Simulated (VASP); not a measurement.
Calculation: PBE GGA, VASP's PBE PAW potentials (set 64) (plane waves; VASP).

The input files of a VASP run:

### INCAR
```
# general
SYSTEM   =  GaAs(110) slab
PREC     =  Normal
ENCUT    =  400
LREAL    =  .FALSE.
LASPH    =  .TRUE.

# electronic loop
EDIFF    =  1E-5
NELM     =  100
NELMIN   =  4
ALGO     =  Normal
LMAXMIX  =  4

# smearing
ISMEAR   =  0
SIGMA    =  0.05

# functional
GGA      =  PE

# ions
IBRION   =  2
NSW      =  50
ISIF     =  2
EDIFFG   =  -0.03

# output
LWAVE    =  .TRUE.
LCHARG   =  .FALSE.

# other
LDIPOL   =  .TRUE.
IDIPOL   =  3
DIPOL    =  0.5 0.5 0.5
```

**KPOINTS**
```
kpoints
0
gamma
  4 5 1
0 0 0
```

**POSCAR**
```
GaAs(110) slab
1
    5.7464541566    -0.0000000000    -0.0000000000
   -0.0000000000     4.0633563829     0.0000000000
    0.0000000000     0.0000000000    27.4461431477
Ga As
6 6
Direct
  0.0000000000   0.0000000000   0.6850600000
  0.5000000000   0.5000000000   0.6110360000
  0.0000000000   0.0000000000   0.5370120000
  0.5000000000   0.5000000000   0.4629880000
  0.0000000000   0.0000000000   0.3889640000
  0.5000000000   0.5000000000   0.3149400000
  0.2500000000   0.0000000000   0.6110360000
  0.7500000000   0.5000000000   0.6850600000
  0.2500000000   0.0000000000   0.4629880000
  0.7500000000   0.5000000000   0.5370120000
  0.2500000000   0.0000000000   0.3149400000
  0.7500000000   0.5000000000   0.3889640000
```

POTCAR, in this order: Ga_d As (PBE.64 set). Program: vasp_std.

**Question.** What will the output report for the number of irreducible k-points (NKPTS), largest plane-wave count, number of space-group operations, FFT grid (NGX, NGY, NGZ)?

**Answer.** 
| Property | Value |
|---|---|
| number of irreducible k-points (NKPTS) | 9 |
| largest plane-wave count | 11683 |
| number of space-group operations | 4 |
| FFT grid (NGX, NGY, NGZ) | 28 × 20 × 140 |

The cell is a thin slab with vacuum, built from GaAs (zinc blende): (110) face.
